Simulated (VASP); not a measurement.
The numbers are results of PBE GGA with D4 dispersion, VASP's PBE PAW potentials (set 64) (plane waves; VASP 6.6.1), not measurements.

VASP ran on this input.

KPOINTS:
```
Automatic
0
gamma
 7 7 7
0 0 0
```

### INCAR
```
ALGO = Normal
EDIFF = 1E-7
ENCUT = 520
GGA = PE
ISIF = 2
ISMEAR = 0
IVDW = 13
LASPH = .TRUE.
LCHARG = .FALSE.
LMAXMIX = 4
LREAL = .FALSE.
LWAVE = .FALSE.
NELM = 100
PREC = Accurate
SIGMA = 0.05
SYSTEM = TlCl
```

File POSCAR:
```
TlCl
1
    3.8086605596     0.0000000000     0.0000000000
    0.0000000000     3.8086605596     0.0000000000
    0.0000000000     0.0000000000     3.8086605596
Tl Cl
1 1
Direct
  0.0000000000   0.0000000000   0.0000000000
  0.5000000000   0.5000000000   0.5000000000
```

POTCAR, in this order: Tl_d Cl (PBE.64 set). Program: vasp_std.

The run wrote:

**OSZICAR**
```
       N       E                     dE             d eps       ncg     rms          rms(c)
DAV:   1     0.104817246722E+03    0.10482E+03   -0.10325E+04   584   0.127E+03
DAV:   2    -0.187743775584E+01   -0.10669E+03   -0.10276E+03   698   0.261E+02
DAV:   3    -0.635434902535E+01   -0.44769E+01   -0.44686E+01   608   0.487E+01
DAV:   4    -0.638600236771E+01   -0.31653E-01   -0.31650E-01   668   0.500E+00
DAV:   5    -0.638643278631E+01   -0.43042E-03   -0.43042E-03   674   0.562E-01    0.336E+00
DAV:   6    -0.601966624487E+01    0.36677E+00   -0.73346E-01   650   0.515E+00    0.218E+00
DAV:   7    -0.599446141511E+01    0.25205E-01   -0.14730E-01   590   0.206E+00    0.130E+00
DAV:   8    -0.599384870101E+01    0.61271E-03   -0.20413E-02   614   0.114E+00    0.202E-01
DAV:   9    -0.599346461723E+01    0.38408E-03   -0.18267E-03   680   0.263E-01    0.955E-02
DAV:  10    -0.599364401999E+01   -0.17940E-03   -0.49873E-04   572   0.134E-01    0.286E-02
DAV:  11    -0.599363905147E+01    0.49685E-05   -0.28258E-05   686   0.432E-02    0.867E-03
DAV:  12    -0.599363935886E+01   -0.30739E-06   -0.30040E-06   592   0.141E-02    0.271E-03
DAV:  13    -0.599363948375E+01   -0.12488E-06   -0.29501E-07   614   0.389E-03    0.142E-03
DAV:  14    -0.599363939618E+01    0.87564E-07   -0.40032E-08   352   0.157E-03
   1 F= -.66274915E+01 E0= -.66274915E+01  d E =-.860281E-11
```

### OUTCAR
```
------------------------ aborting loop because EDIFF is reached ----------------------------------------
  Edisp (eV):   -0.63385
  FORCE on cell =-STRESS in cart. coord.  units (eV):
  Direction    XX          YY          ZZ          XY          YZ          ZX
  --------------------------------------------------------------------------------------
  Total       2.24913     2.24913     2.24913    -0.00000    -0.00000    -0.00000
  in kB      65.22423    65.22423    65.22423    -0.00000    -0.00000    -0.00000
  external pressure =       65.22 kB  Pullay stress =        0.00 kB
  volume of cell :       55.25
      direct lattice vectors                 reciprocal lattice vectors
     3.808660560  0.000000000  0.000000000     0.262559497  0.000000000  0.000000000
     0.000000000  3.808660560  0.000000000     0.000000000  0.262559497  0.000000000
     0.000000000  0.000000000  3.808660560     0.000000000  0.000000000  0.262559497
  FREE ENERGIE OF THE ION-ELECTRON SYSTEM (eV)
  ---------------------------------------------------
  free  energy   TOTEN  =        -6.6274915181 eV

  energy  without entropy=       -6.6274915181  energy(sigma->0) =       -6.62749152
```
(Selected blocks of OUTCAR.)

The compound is TlCl in the CsCl type structure. This cell is one point of a volume scan, at 0.97 of the reference volume.
